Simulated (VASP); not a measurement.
VASP runs on TiIn (space group P4/mmm) share one base input (PBEsol GGA, plane waves, VASP's PBE PAW potentials (set 64)) and change the settings named in each case.

INCAR:
```
SYSTEM = TiIn
PREC = Accurate
ENCUT = 300
EDIFF = 1E-6
NELM = 100
ALGO = Normal
LREAL = .FALSE.
LASPH = .TRUE.
ISMEAR = -1
SIGMA = 0.1
GGA = PS
LMAXMIX = 4
LWAVE = .FALSE.
LCHARG = .FALSE.
ISIF = 2
```

### KPOINTS
```
Automatic mesh
0
Gamma
15 15 10
0 0 0
```

### POSCAR
```
TiIn
1
    2.9635110000     0.0000000000     0.0000000000
    0.0000000000     2.9635110000     0.0000000000
    0.0000000000     0.0000000000     4.2393040000
Ti In
1 1
Direct
  0.5000000000   0.5000000000   0.5000000000
  0.0000000000   0.0000000000   0.0000000000
```

POTCAR, in this order: Ti_sv In_d (PBE.64 set). Program: vasp_std.

```tsv
change	E(σ→0) (eV/atom)	pressure (GPa)	−TS (eV)
base run	-5.8832	-1.59	-0.0542
GGA removed, POTCAR Ti_sv In_d (LDA.64 set)	-6.1286	-5.10	-0.0551
GGA_COMPAT = .FALSE., LNONCOLLINEAR = .TRUE., LSORBIT = .TRUE., MAGMOM = 0.0 0.0 0.0 0.0 0.0 0.0, program vasp_ncl	-5.9062	-1.61	-0.0543
KPOINTS 1×1×1 Γ-centred mesh	-7.6465	-7.59	-0.1621
```
 Energies of different potentials or functionals have different zeros.

The structure comes from a computed database's TiIn entry (P4/mmm); how it stands against other phases isn't given here. The cell was not relaxed at this level, its lattice was scaled by up to 2.5 %. The electron count is odd and the run is not spin-polarised, which forces a metal.
